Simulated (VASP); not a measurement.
Pb2SeS (space group P4/mmm): the band gap from VASP (plane waves, PAW) at several levels of theory. Gaps are without spin-orbit coupling. Each level names its cell: its own relaxed one, PBE's, or the starting one. A gap is the smallest over the k-mesh and a band path; hybrids may have named points in place of the path, and GW has the mesh alone.

| level | band gap (eV) |
|---|---|
| LDA (own cell) | 0.06 |
| PBEsol (own cell) | 0.06 |
| HSE06 (PBE cell) | 0.80 |

The cell of the LDA (own cell) run:

```cif
data_Pb2SSe
_chemical_formula_sum 'Pb2 Se1 S1'
_space_group_name_H-M_alt 'P 1'
_space_group_IT_number 1
_cell_length_a 4.20156
_cell_length_b 4.20156
_cell_length_c 5.97303
_cell_angle_alpha 90.000
_cell_angle_beta 90.000
_cell_angle_gamma 90.000
loop_
_space_group_symop_operation_xyz
  'x, y, z'
loop_
_atom_site_label
_atom_site_type_symbol
_atom_site_fract_x
_atom_site_fract_y
_atom_site_fract_z
_atom_site_occupancy
Pb1 Pb 0.00000 0.00000 0.00000 1
Pb2 Pb 0.50000 0.50000 0.50000 1
Se1 Se 0.50000 0.50000 0.00000 1
S1 S 0.00000 0.00000 0.50000 1
```

Only levels that ran to the end are used. Left out are those held back, those with too coarse a band path, GW runs whose mesh misses a band edge, hybrids' fits of cells that aren't cubic and levels without matching references; a question may draw on a part of the rest.

The structure comes from a computed database's Pb2SeS entry (P4/mmm); how it stands against other phases isn't given here.
